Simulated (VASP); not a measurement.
Output of a VASP run:

**OSZICAR**
```
       N       E                     dE             d eps       ncg     rms          rms(c)
DAV:   1     0.688778954050E+02    0.68878E+02   -0.65996E+03 10817   0.110E+03
DAV:   2    -0.968700076447E+01   -0.78565E+02   -0.69547E+02 10806   0.228E+02
DAV:   3    -0.141896265114E+02   -0.45026E+01   -0.44471E+01 11670   0.668E+01
DAV:   4    -0.142259764129E+02   -0.36350E-01   -0.36337E-01 11090   0.589E+00
DAV:   5    -0.142262828156E+02   -0.30640E-03   -0.30640E-03 11479   0.538E-01    0.188E+01
DAV:   6    -0.117594917592E+02    0.24668E+01   -0.20007E+01 13450   0.898E+01    0.279E+01
DAV:   7    -0.117421381177E+02    0.17354E-01   -0.15353E+00 10704   0.276E+01    0.137E+01
DAV:   8    -0.117294523540E+02    0.12686E-01   -0.23664E-01 12871   0.634E+00    0.766E+00
DAV:   9    -0.117209304354E+02    0.85219E-02   -0.24953E-02 12181   0.239E+00    0.106E+00
DAV:  10    -0.117208867402E+02    0.43695E-04   -0.10300E-02 13470   0.151E+00    0.133E-01
DAV:  11    -0.117211692449E+02   -0.28250E-03   -0.60316E-04 11711   0.291E-01    0.824E-02
DAV:  12    -0.117212627086E+02   -0.93464E-04   -0.41003E-05 12204   0.114E-01    0.477E-02
DAV:  13    -0.117212970207E+02   -0.34312E-04   -0.29264E-05 12363   0.730E-02    0.996E-03
DAV:  14    -0.117212978376E+02   -0.81683E-06   -0.27383E-06  9567   0.205E-02
   1 F= -.11721298E+02 E0= -.11701470E+02  d E =-.396562E-01  mag=     4.0057
```

File OUTCAR:
```
------------------------ aborting loop because EDIFF is reached ----------------------------------------
  FORCE on cell =-STRESS in cart. coord.  units (eV):
  Direction    XX          YY          ZZ          XY          YZ          ZX
  --------------------------------------------------------------------------------------
  Total       -0.1547313     -0.1547313     -0.1547313     -0.0000000      0.0000000      0.0000000
  in kB      -12.8049219    -12.8049219    -12.8049219     -0.0000000      0.0000000      0.0000000
  external PRESSURE =     -12.8049219 kB  Pullay stress =       0.0000000 kB
  volume of cell :       19.36
      direct lattice vectors                 reciprocal lattice vectors
     0.000000000  2.131215000  2.131215000    -0.234607958  0.234607958  0.234607958
     2.131215000  0.000000000  2.131215000     0.234607958 -0.234607958  0.234607958
     2.131215000  2.131215000  0.000000000     0.234607958  0.234607958 -0.234607958
 POSITION                                       TOTAL-FORCE (eV/Angst)
 -----------------------------------------------------------------------------------
      0.00000      0.00000      0.00000        -0.000000      0.000000      0.000000
      2.13122      2.13122      2.13122         0.000000     -0.000000     -0.000000
 -----------------------------------------------------------------------------------
    total drift:                                0.000000      0.000000      0.000000
  FREE ENERGIE OF THE ION-ELECTRON SYSTEM (eV)
  ---------------------------------------------------
  free  energy   TOTEN  =       -11.7212978376 eV

  energy  without entropy=      -11.6816416068  energy(sigma->0) =      -11.70146972

 total charge

# of ion       s       p       d       tot
------------------------------------------
    1        0.305   0.395   6.122   6.822
    2        1.576   3.503   0.000   5.079
--------------------------------------------------
tot          1.882   3.897   6.122  11.900

 magnetization (x)

# of ion       s       p       d       tot
------------------------------------------
    1        0.026   0.020   3.914   3.960
    2        0.017   0.129   0.000   0.146
--------------------------------------------------
tot          0.043   0.150   3.914   4.106
```
(Selected blocks of OUTCAR.)

File POSCAR:
```
FeO
1
    0.0000000000     2.1312150000     2.1312150000
    2.1312150000     0.0000000000     2.1312150000
    2.1312150000     2.1312150000     0.0000000000
Fe O
1 1
Direct
  0.0000000000   0.0000000000   0.0000000000
  0.5000000000   0.5000000000   0.5000000000
```

Problem. Write an INCAR and KPOINTS that could have produced this output.

Solution. Several could match; the one computed here: the input of the run itself, PBE GGA + U (Dudarev), plane waves, VASP's PBE PAW potentials (set 64).

### KPOINTS
```
Automatic mesh
0
Gamma
18 18 18
0 0 0
```

INCAR:
```
ALGO = Normal
EDIFF = 1E-6
ENCUT = 400
GGA = PE
ISIF = 2
ISMEAR = -1
ISPIN = 2
LASPH = .True.
LCHARG = .False.
LDAU = .True.
LDAUJ = 0 0
LDAUL = 2 -1
LDAUTYPE = 2
LDAUU = 7.0 0
LMAXMIX = 4
LORBIT = 11
LREAL = .False.
LWAVE = .False.
NELM = 100
PREC = Accurate
SIGMA = 0.1
SYSTEM = FeO
```

POTCAR, in this order: Fe O (PBE.64 set). Program: vasp_std. The INCAR's line for the spin-polarised start is left out here.

At this cut-off the stress carries a Pulay error, which pulls relaxed volumes low. The run has a spin-polarised start. With one Fe per cell the order is ferromagnetic. Other spin orders were not tried in this run.

The structure comes from a computed database's FeO entry; how it stands against other phases isn't given here. The cell was not relaxed at this level. The run is one of a series of settings (LDAU = .TRUE., LDAUJ = 0 0, LDAUL = 2 -1, LDAUTYPE = 2, LDAUU = 7.0 0 against the base run), some of them coarse on purpose. The run kept cubic symmetry and came out gapless, whereas real FeO is an insulator, antiferromagnetic at low temperature. A gapless solution with U can be a metastable orbital state.
